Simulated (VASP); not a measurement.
Method: PBE GGA, VASP's PBE PAW potentials (set 64) (plane waves; VASP).

A VASP calculation is set up with these files.

**INCAR**
```
SYSTEM = Re(100) slab
PREC = Normal
ENCUT = 400
EDIFF = 1E-5
NELM = 100
ALGO = Normal
LREAL = .FALSE.
LASPH = .TRUE.
ISMEAR = 1
SIGMA = 0.1
GGA = PE
LMAXMIX = 6
LWAVE = .TRUE.
LCHARG = .FALSE.
NELMIN = 4
LDIPOL = .TRUE.
IDIPOL = 3
DIPOL = 0.5 0.5 0.5
IBRION = 2
ISIF = 2
NSW = 50
EDIFFG = -0.03
```

File KPOINTS:
```
Automatic mesh
0
Gamma
 6 10 1
```

File POSCAR:
```
Re(100) slab
1.0
  4.4859056480   0.0000000000   0.0000000000
  0.0000000000   2.7723894845   0.0000000000
  0.0000000000   0.0000000000  24.6711725858
Re
8
Cart
  1.1214764120   1.3861947423   9.1343042805
  3.3644292360   0.0000000000   8.3339961130
  1.1214764120   0.0000000000  11.5352781254
  3.3644292360   1.3861947423  10.7349452867
  1.1214764120   1.3861947423  13.9362272991
  3.3644292360   0.0000000000  13.1358944604
  1.1214764120   0.0000000000  16.3371764728
  3.3644292360   1.3861947423  15.5368683053
```

POTCAR, in this order: Re (PBE.64 set). Program: vasp_std.

The resulting files:

### OSZICAR
```
...
DAV:  14    -0.948243770414E+02   -0.23144E-05   -0.91339E-05  1647   0.133E-01
   2 F= -.94824377E+02 E0= -.94823514E+02  d E =-.157967E+00
       N       E                     dE             d eps       ncg     rms          rms(c)
DAV:   1    -0.948241097953E+02    0.26493E-03   -0.63350E-01  2371   0.501E+00    0.295E-01
DAV:   2    -0.948260747840E+02   -0.19650E-02   -0.23701E-02  2451   0.392E+00    0.559E-01
DAV:   3    -0.948264191990E+02   -0.34441E-03   -0.48019E-03  3080   0.683E-01    0.379E-01
DAV:   4    -0.948265258504E+02   -0.10665E-03   -0.23134E-03  3160   0.715E-01    0.282E-01
DAV:   5    -0.948264061662E+02    0.11968E-03   -0.36342E-04  1948   0.312E-01    0.202E-01
DAV:   6    -0.948264474301E+02   -0.41264E-04   -0.14904E-03  3142   0.563E-01    0.180E-01
DAV:   7    -0.948263989808E+02    0.48449E-04   -0.75102E-04  2967   0.457E-01    0.527E-02
DAV:   8    -0.948263967197E+02    0.22612E-05   -0.82256E-05  1412   0.220E-01
   3 F= -.94826397E+02 E0= -.94825720E+02  d E =-.159987E+00
       N       E                     dE             d eps       ncg     rms          rms(c)
DAV:   1    -0.948324113986E+02   -0.60124E-02   -0.36632E+00  2376   0.124E+01    0.722E-01
DAV:   2    -0.948435131535E+02   -0.11102E-01   -0.12229E-01  2387   0.936E+00    0.728E-01
DAV:   3    -0.948441501581E+02   -0.63700E-03   -0.26071E-02  3055   0.255E+00    0.266E-01
DAV:   4    -0.948442620352E+02   -0.11188E-03   -0.85012E-03  3127   0.146E+00    0.321E-01
DAV:   5    -0.948437698516E+02    0.49218E-03   -0.43909E-03  3088   0.123E+00    0.138E-01
DAV:   6    -0.948437007977E+02    0.69054E-04   -0.14385E-03  3119   0.641E-01    0.786E-02
DAV:   7    -0.948436902990E+02    0.10499E-04   -0.19351E-04  1975   0.271E-01    0.477E-02
DAV:   8    -0.948437113886E+02   -0.21090E-04   -0.23973E-04  2133   0.183E-01    0.736E-02
DAV:   9    -0.948436968333E+02    0.14555E-04   -0.47158E-05  1382   0.186E-01    0.230E-02
DAV:  10    -0.948436831015E+02    0.13732E-04   -0.39282E-05  1273   0.119E-01    0.335E-02
DAV:  11    -0.948436840068E+02   -0.90531E-06   -0.23986E-05  1326   0.802E-02
   4 F= -.94843684E+02 E0= -.94842977E+02  d E =-.172873E-01
       N       E                     dE             d eps       ncg     rms          rms(c)
DAV:   1    -0.948367223475E+02    0.69608E-02   -0.54481E+00  2376   0.152E+01    0.823E-01
DAV:   2    -0.948530862505E+02   -0.16364E-01   -0.17970E-01  2386   0.113E+01    0.854E-01
DAV:   3    -0.948545355677E+02   -0.14493E-02   -0.35676E-02  3056   0.257E+00    0.369E-01
DAV:   4    -0.948547756199E+02   -0.24005E-03   -0.11238E-02  3127   0.162E+00    0.444E-01
DAV:   5    -0.948540784870E+02    0.69713E-03   -0.79857E-03  3088   0.163E+00    0.185E-01
DAV:   6    -0.948538753514E+02    0.20314E-03   -0.25554E-03  3118   0.878E-01    0.918E-02
DAV:   7    -0.948538906320E+02   -0.15281E-04   -0.56259E-04  2672   0.314E-01    0.719E-02
DAV:   8    -0.948538893319E+02    0.13001E-05   -0.16548E-04  1829   0.164E-01    0.605E-02
DAV:   9    -0.948538704050E+02    0.18927E-04   -0.74073E-05  1358   0.158E-01    0.197E-02
DAV:  10    -0.948538691919E+02    0.12132E-05   -0.80021E-05  1592   0.830E-02
   5 F= -.94853869E+02 E0= -.94852806E+02  d E =-.274725E-01
       N       E                     dE             d eps       ncg     rms          rms(c)
DAV:   1    -0.948529641727E+02    0.90623E-03   -0.47881E-01  2376   0.446E+00    0.242E-01
DAV:   2    -0.948543773452E+02   -0.14132E-02   -0.15569E-02  2414   0.331E+00    0.230E-01
DAV:   3    -0.948545477121E+02   -0.17037E-03   -0.31351E-03  3078   0.648E-01    0.112E-01
DAV:   4    -0.948545769091E+02   -0.29197E-04   -0.11250E-03  2743   0.527E-01    0.139E-01
DAV:   5    -0.948544917771E+02    0.85132E-04   -0.64300E-04  2451   0.490E-01    0.474E-02
DAV:   6    -0.948544927457E+02   -0.96865E-06   -0.18153E-04  1913   0.233E-01    0.425E-02
DAV:   7    -0.948544979959E+02   -0.52501E-05   -0.58890E-05  1441   0.107E-01
   6 F= -.94854498E+02 E0= -.94853321E+02  d E =-.281013E-01
       N       E                     dE             d eps       ncg     rms          rms(c)
DAV:   1    -0.948536365545E+02    0.85619E-03   -0.11441E+00  2376   0.685E+00    0.392E-01
DAV:   2    -0.948571544081E+02   -0.35179E-02   -0.37816E-02  2394   0.509E+00    0.446E-01
DAV:   3    -0.948573311329E+02   -0.17672E-03   -0.62758E-03  3081   0.124E+00    0.218E-01
DAV:   4    -0.948574011241E+02   -0.69991E-04   -0.17924E-03  3027   0.666E-01    0.221E-01
DAV:   5    -0.948574029945E+02   -0.18704E-05   -0.28718E-03  3101   0.981E-01    0.106E-01
DAV:   6    -0.948572433575E+02    0.15964E-03   -0.14226E-03  2995   0.738E-01    0.571E-02
DAV:   7    -0.948572426557E+02    0.70186E-06   -0.19203E-04  2057   0.226E-01    0.429E-02
DAV:   8    -0.948572446866E+02   -0.20309E-05   -0.50616E-05  1606   0.849E-02
   7 F= -.94857245E+02 E0= -.94856014E+02  d E =-.274669E-02
       N       E                     dE             d eps       ncg     rms          rms(c)
DAV:   1    -0.948571836187E+02    0.59037E-04   -0.89234E-02  2376   0.192E+00    0.117E-01
DAV:   2    -0.948574610255E+02   -0.27741E-03   -0.29530E-03  2405   0.139E+00    0.113E-01
DAV:   3    -0.948574840656E+02   -0.23040E-04   -0.42637E-04  2568   0.266E-01    0.590E-02
DAV:   4    -0.948574848768E+02   -0.81118E-06   -0.99324E-05  1355   0.251E-01
   8 F= -.94857485E+02 E0= -.94856249E+02  d E =-.298688E-02
       N       E                     dE             d eps       ncg     rms          rms(c)
DAV:   1    -0.948574463168E+02    0.37749E-04   -0.20439E-02  2378   0.949E-01    0.688E-02
DAV:   2    -0.948575114852E+02   -0.65168E-04   -0.72766E-04  2462   0.669E-01    0.694E-02
DAV:   3    -0.948575113289E+02    0.15625E-06   -0.40601E-05  1259   0.112E-01    0.429E-02
DAV:   4    -0.948575100845E+02    0.12444E-05   -0.20566E-05  1140   0.122E-01
   9 F= -.94857510E+02 E0= -.94856273E+02  d E =-.301209E-02
       N       E                     dE             d eps       ncg     rms          rms(c)
DAV:   1    -0.948574828775E+02    0.28451E-04   -0.92650E-03  2379   0.620E-01    0.438E-02
DAV:   2    -0.948575089190E+02   -0.26041E-04   -0.30536E-04  2382   0.474E-01    0.441E-02
DAV:   3    -0.948575017356E+02    0.71834E-05   -0.19964E-05   842   0.165E-01    0.174E-02
DAV:   4    -0.948575010951E+02    0.64053E-06   -0.52580E-06   834   0.609E-02
  10 F= -.94857501E+02 E0= -.94856265E+02  d E =-.300310E-02
       N       E                     dE             d eps       ncg     rms          rms(c)
DAV:   1    -0.948575063850E+02   -0.46493E-05   -0.26166E-03  2380   0.348E-01    0.271E-02
DAV:   2    -0.948575128224E+02   -0.64375E-05   -0.66264E-05  1809   0.217E-01    0.104E-02
DAV:   3    -0.948575134113E+02   -0.58886E-06   -0.52483E-06   890   0.432E-02    0.141E-02
DAV:   4    -0.948575138717E+02   -0.46044E-06   -0.42372E-06   861   0.699E-02
  11 F= -.94857514E+02 E0= -.94856278E+02  d E =-.301588E-02
       N       E                     dE             d eps       ncg     rms          rms(c)
DAV:   1    -0.948572968926E+02    0.21652E-03   -0.20823E-01  2328   0.290E+00    0.146E-01
DAV:   2    -0.948578373584E+02   -0.54047E-03   -0.60847E-03  2436   0.200E+00    0.201E-01
DAV:   3    -0.948579305912E+02   -0.93233E-04   -0.12566E-03  3023   0.323E-01    0.126E-01
DAV:   4    -0.948579762403E+02   -0.45649E-04   -0.52344E-04  2132   0.405E-01    0.139E-01
DAV:   5    -0.948579129345E+02    0.63306E-04   -0.13873E-04  1522   0.305E-01    0.786E-02
DAV:   6    -0.948579276000E+02   -0.14666E-04   -0.34889E-04  2079   0.230E-01    0.401E-02
DAV:   7    -0.948579111033E+02    0.16497E-04   -0.94072E-05  1334   0.285E-01    0.354E-02
DAV:   8    -0.948579147154E+02   -0.36121E-05   -0.36408E-05  1245   0.779E-02
  12 F= -.94857915E+02 E0= -.94856628E+02  d E =-.400844E-03
```

### OUTCAR
```
------------------------ aborting loop because EDIFF is reached ----------------------------------------
  FORCE on cell =-STRESS in cart. coord.  units (eV):
  Direction    XX          YY          ZZ          XY          YZ          ZX
  --------------------------------------------------------------------------------------
  Total       -8.0526131     -6.0723859     -0.1603963      0.0000000      0.0000000     -0.0000000
  in kB      -42.0487651    -31.7085058     -0.8375502      0.0000000      0.0000000     -0.0000000
  external PRESSURE =     -24.8649404 kB  Pullay stress =       0.0000000 kB
  volume of cell :      306.83
      direct lattice vectors                 reciprocal lattice vectors
     4.485905648  0.000000000  0.000000000     0.222920426  0.000000000  0.000000000
     0.000000000  2.772389485  0.000000000     0.000000000  0.360699680  0.000000000
     0.000000000  0.000000000 24.671172586     0.000000000  0.000000000  0.040533136
 POSITION                                       TOTAL-FORCE (eV/Angst)
 -----------------------------------------------------------------------------------
      1.12148      1.38619      9.12894         0.000000     -0.000000      0.005886
      3.36443      0.00000      8.45945         0.000000      0.000000      0.005917
      1.12148      0.00000     11.50431        -0.000000      0.000000      0.010609
      3.36443      1.38619     10.73272         0.000000     -0.000000      0.002544
      1.12148      1.38619     13.93845         0.000000      0.000000     -0.002544
      3.36443      0.00000     13.16686         0.000000     -0.000000     -0.010609
      1.12148      2.77239     16.21172        -0.000000     -0.000000     -0.005917
      3.36443      1.38619     15.54223         0.000000     -0.000000     -0.005886
 -----------------------------------------------------------------------------------
    total drift:                                0.000000      0.000000      0.000000
  FREE ENERGIE OF THE ION-ELECTRON SYSTEM (eV)
  ---------------------------------------------------
  free  energy   TOTEN  =       -94.8579147154 eV

  energy  without entropy=      -94.8540544306  energy(sigma->0) =      -94.85662795

 reached required accuracy - stopping structural energy minimisation
```
(Selected blocks of OUTCAR.)

CONTCAR:
```
Re(100) slab
   1.00000000000000
     4.4859056480000001    0.0000000000000000    0.0000000000000000
     0.0000000000000000    2.7723894845000001    0.0000000000000000
     0.0000000000000000    0.0000000000000000   24.6711725858000008
  Re
     8
Direct
     0.2500000000000000    0.5000000000000000    0.3700245164482002
     0.7500000000000000    0.0000000000000000    0.3428881641279355
     0.2500000000000000    0.0000000000000000    0.4663059361217536
     0.7500000000000000    0.5000000000000000    0.4350307698746702
     0.2500000000000000    0.5000000000000000    0.5649692301253298
     0.7500000000000000    0.0000000000000000    0.5336940638782462
     0.2500000000000000    1.0000000000000000    0.6571118358720646
     0.7500000000000000    0.5000000000000000    0.6299754835517998
```

File OUTCAR:
```
 val. band max:        0.2942771017   @ k =   0.0000   0.1000   0.0000

 cond. band min:       0.3026941789   @ k =   0.1667   0.0000   0.0000


 Fermi energy:         0.3003955840

 k-point     1 :       0.0000    0.0000    0.0000
  band No.  band energies     occupation
      1      -9.1867      2.00000
      2      -7.9713      2.00000
      3      -6.4959      2.00000
      4      -6.0133      2.00000
      5      -5.8365      2.00000
      6      -5.5798      2.00000
      7      -5.0193      2.00000
      8      -4.9889      2.00000
      9      -4.8159      2.00000
     10      -3.8664      2.00000
     11      -2.4281      2.00000
     12      -2.2055      2.00000
     13      -1.9161      2.00000
     14      -1.9023      2.00000
     15      -1.6836      2.00000
     16      -1.3335      2.00000
     17      -1.2990      2.00000
     18      -1.1582      2.00000
     19      -1.0958      2.00000
     20      -1.0859      2.00000
     21      -0.9297      2.00000
     22      -0.8992      2.00000
     23      -0.8593      2.00000
     24      -0.5687      2.00000
     25      -0.5268      2.00000
     26      -0.4621      2.00000
     27      -0.3929      2.00000
     28      -0.3254      2.00000
     29       0.0101      2.00032
     30       0.1089      2.02082
     31       0.3245      0.60422
     32       0.4026     -0.05448
     33       0.6127     -0.00009

 k-point     2 :       0.1667    0.0000    0.0000
  band No.  band energies     occupation
      1      -8.8738      2.00000
      2      -7.6981      2.00000
      3      -6.3753      2.00000
      4      -6.1149      2.00000
      5      -5.9473      2.00000
      6      -5.4667      2.00000
      7      -4.9823      2.00000
      8      -4.9421      2.00000
      9      -4.2032      2.00000
     10      -3.8077      2.00000
     11      -2.8274      2.00000
     12      -2.4955      2.00000
     13      -2.0982      2.00000
     14      -2.0941      2.00000
     15      -1.9554      2.00000
...
```

Unless said otherwise, spin-orbit coupling is left out, though it shifts the bands of the heavy elements here.

The cell is a thin slab with vacuum, built from Re (hcp): (100) face. VASP warned that the highest band is occupied, so more bands are needed.
